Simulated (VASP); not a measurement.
Input for VASP

KPOINTS:
```
Automatic mesh
0
Gamma
5 5 5
0 0 0
```

File POSCAR:
```
KI
1
    0.0000000000     3.6057000000     3.6057000000
    3.6057000000     0.0000000000     3.6057000000
    3.6057000000     3.6057000000     0.0000000000
K I
1 1
Direct
 -0.0097068530   0.0097068530   0.0235737860
  0.5000000000   0.5000000000   0.5000000000
```

**INCAR**
```
SYSTEM = KI
PREC = Accurate
ENCUT = 400
EDIFF = 1E-6
NELM = 100
ALGO = Normal
LREAL = .FALSE.
LASPH = .TRUE.
ISMEAR = 0
SIGMA = 0.05
GGA = PE
LMAXMIX = 4
LWAVE = .FALSE.
LCHARG = .FALSE.
ISIF = 2
IBRION = 2
NSW = 2
EDIFFG = -0.01
```

POTCAR, in this order: K_sv I (PBE.64 set). Program: vasp_std.

**Question.** What happens when VASP runs on this input?

**Answer.** There is a fault: NSW is too small for the relaxation to finish. Convergence was not reached. Against the sound run, the energy per atom (σ→0) goes up by 0.003 eV/atom; the pressure rises by 0.05 GPa; the band gap is nearly the same.

**standard output**
```
 POSCAR found type information on POSCAR K I
 POSCAR found :  2 types and       2 ions
 Reading from existing POTCAR
 Reading from existing POTCAR
 LDA part: xc-table for (Slater+PW92), standard interpolation
 POSCAR, INCAR and KPOINTS ok, starting setup
 WAVECAR not read
 entering main loop
       N       E                     dE             d eps       ncg     rms          rms(c)
DAV:   1     0.725554780732E+02    0.72555E+02   -0.57027E+03   944   0.906E+02
DAV:   2    -0.563276868804E+00   -0.73119E+02   -0.69040E+02  1140   0.208E+02
DAV:   3    -0.535712600171E+01   -0.47938E+01   -0.47664E+01  1264   0.501E+01
DAV:   4    -0.564918728128E+01   -0.29206E+00   -0.29178E+00  1592   0.107E+01
DAV:   5    -0.565124104670E+01   -0.20538E-02   -0.20537E-02  1248   0.993E-01    0.278E+00
DAV:   6    -0.555728727983E+01    0.93954E-01   -0.13555E-01  1156   0.222E+00    0.203E+00
DAV:   7    -0.555068113376E+01    0.66061E-02   -0.13936E-01  1208   0.203E+00    0.809E-01
DAV:   8    -0.555705626151E+01   -0.63751E-02   -0.15000E-02  1296   0.870E-01    0.111E-01
DAV:   9    -0.555759055495E+01   -0.53429E-03   -0.11988E-03  1200   0.214E-01    0.690E-02
DAV:  10    -0.555779748075E+01   -0.20693E-03   -0.21174E-04  1192   0.100E-01    0.187E-02
DAV:  11    -0.555781725662E+01   -0.19776E-04   -0.34673E-05  1164   0.374E-02    0.119E-02
DAV:  12    -0.555781881088E+01   -0.15543E-05   -0.44835E-06  1188   0.164E-02    0.103E-02
DAV:  13    -0.555781924293E+01   -0.43205E-06   -0.92352E-07   868   0.643E-03
   1 F= -.55578192E+01 E0= -.55578192E+01  d E =-.555782E+01
 bond charge predicted
       N       E                     dE             d eps       ncg     rms          rms(c)
DAV:   1    -0.555870133147E+01   -0.88252E-03   -0.83740E-02   944   0.208E+00    0.567E-02
DAV:   2    -0.555889024770E+01   -0.18892E-03   -0.20980E-03  1224   0.397E-01    0.201E-02
DAV:   3    -0.555889229417E+01   -0.20465E-05   -0.74308E-05  1464   0.558E-02    0.129E-02
DAV:   4    -0.555889100291E+01    0.12913E-05   -0.51650E-06  1236   0.200E-02    0.616E-03
DAV:   5    -0.555889115739E+01   -0.15448E-06   -0.13120E-06   756   0.898E-03
   2 F= -.55588912E+01 E0= -.55588912E+01  d E =-.107191E-02
 ZBRENT: can't locate minimum, use default step
 trial-energy change:   -0.001072  1 .order   -0.001073   -0.001122   -0.001024
```

**OUTCAR**
```
------------------------ aborting loop because EDIFF is reached ----------------------------------------
  FORCE on cell =-STRESS in cart. coord.  units (eV):
  Direction    XX          YY          ZZ          XY          YZ          ZX
  --------------------------------------------------------------------------------------
  Total        0.0150611     -0.0530131     -0.0672844     -0.0071636      0.0000000      0.0000000
  in kB        0.2573760     -0.9059315     -1.1498103     -0.1224178      0.0000000      0.0000000
  external PRESSURE =      -0.5994553 kB  Pullay stress =       0.0000000 kB
  volume of cell :       93.76
      direct lattice vectors                 reciprocal lattice vectors
     0.000000000  3.605700000  3.605700000    -0.138669329  0.138669329  0.138669329
     3.605700000  0.000000000  3.605700000     0.138669329 -0.138669329  0.138669329
     3.605700000  3.605700000  0.000000000     0.138669329  0.138669329 -0.138669329
  FREE ENERGIE OF THE ION-ELECTRON SYSTEM (eV)
  ---------------------------------------------------
  free  energy   TOTEN  =        -5.5588911574 eV

  energy  without entropy=       -5.5588911574  energy(sigma->0) =       -5.55889116
```
(Selected blocks of OUTCAR.)

To mend it, set NSW = 40.

The mended run (PBE GGA, plane waves, VASP's PBE PAW potentials (set 64)) converges, and its OSZICAR ends with
```
   5 F= -.55647027E+01 E0= -.55647027E+01  d E =-.688341E-02
```

The compound is KI in the rock salt structure. In the starting cell atoms are displaced from their ideal sites.
